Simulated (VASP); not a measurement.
VASP runs on SiAg (atoms displaced from the space group 63 structure) share one base input (PBE GGA, plane waves, VASP's PBE PAW potentials (set 64)) and change the settings named in each case.

### INCAR
```
# general
SYSTEM =SiAg
PREC   =Accurate
ENCUT  =300
LREAL  =.FALSE.
LASPH  =.TRUE.

# electronic loop
EDIFF  =1E-6
NELM   =100
ALGO   =Normal
LMAXMIX=4

# smearing
ISMEAR =-1
SIGMA  =0.136

# functional
GGA    =PE

# ions
ISIF   =2

# output
LWAVE  =.FALSE.
LCHARG =.FALSE.
```

### KPOINTS
```
Regular mesh
0
Gamma
4 4 4
0 0 0
```

### POSCAR
```
SiAg
1
    2.1128290000    -5.5832260000     0.0000000000
    2.1128290000     5.5832260000     0.0000000000
    0.0000000000     0.0000000000     4.1637950000
Si Ag
2 2
Direct
  0.5512890000   0.4189940000   0.2560160000
  0.4400310000   0.5617790000   0.7446300000
  0.8371090000   0.1167110000   0.2553400000
  0.1715720000   0.9025160000   0.7440140000
```

POTCAR, in this order: Si Ag (PBE.64 set). Program: vasp_std.

| change | E(σ→0) (eV/atom) | pressure (GPa) | largest force (eV/Å) | −TS (eV) |
|---|---|---|---|---|
| base run | -3.3902 | -9.42 | 0.219 | -0.0936 |
| GGA = PS | -3.7330 | ? | ? | ? |
| GGA_COMPAT = .FALSE., LNONCOLLINEAR = .TRUE., LSORBIT = .TRUE., MAGMOM = 0.0 0.0 0.0 0.0 0.0 0.0 0.0 0.0 0.0 0.0 0.0 0.0, program vasp_ncl | -3.4013 | ? | ? | ? |
| KPOINTS 3×3×3 Γ-centred mesh | -3.3192 | -8.66 | 0.303 | -0.1363 |

Task: Fill in the missing entries.

Result: 
- GGA = PS, pressure (GPa): -11.87
- GGA = PS, largest force (eV/Å): 0.210
- GGA = PS, −TS (eV): -0.0954
- GGA_COMPAT = .FALSE., LNONCOLLINEAR = .TRUE., LSORBIT = .TRUE., MAGMOM = 0.0 0.0 0.0 0.0 0.0 0.0 0.0 0.0 0.0 0.0 0.0 0.0, program vasp_ncl, pressure (GPa): -9.44
- GGA_COMPAT = .FALSE., LNONCOLLINEAR = .TRUE., LSORBIT = .TRUE., MAGMOM = 0.0 0.0 0.0 0.0 0.0 0.0 0.0 0.0 0.0 0.0 0.0 0.0, program vasp_ncl, largest force (eV/Å): 0.218
- GGA_COMPAT = .FALSE., LNONCOLLINEAR = .TRUE., LSORBIT = .TRUE., MAGMOM = 0.0 0.0 0.0 0.0 0.0 0.0 0.0 0.0 0.0 0.0 0.0 0.0, program vasp_ncl, −TS (eV): -0.0937

Energies of different potentials or functionals have different zeros.  At 300 eV the pressure can carry a Pulay error. The k-mesh is coarse: between 3×3×3 and 4×4×4 the largest force and −TS move by more than they do with the functional or spin–orbit coupling, and the energy and pressure by more than with spin–orbit coupling, so those small shifts hold for the 4×4×4 mesh only.

Left out are runs that ran out of time, are held back, or changed the cell or the kind of run, fixed moments of cells without a moment, rows past the twelfth, gaps on odd meshes, pressures of charged cells and columns that move by less than the noise.

The structure was generated: SiAg was put into an ordered model structure, which need not be its known phase. The cell was not relaxed at this level, its atoms were moved at random.
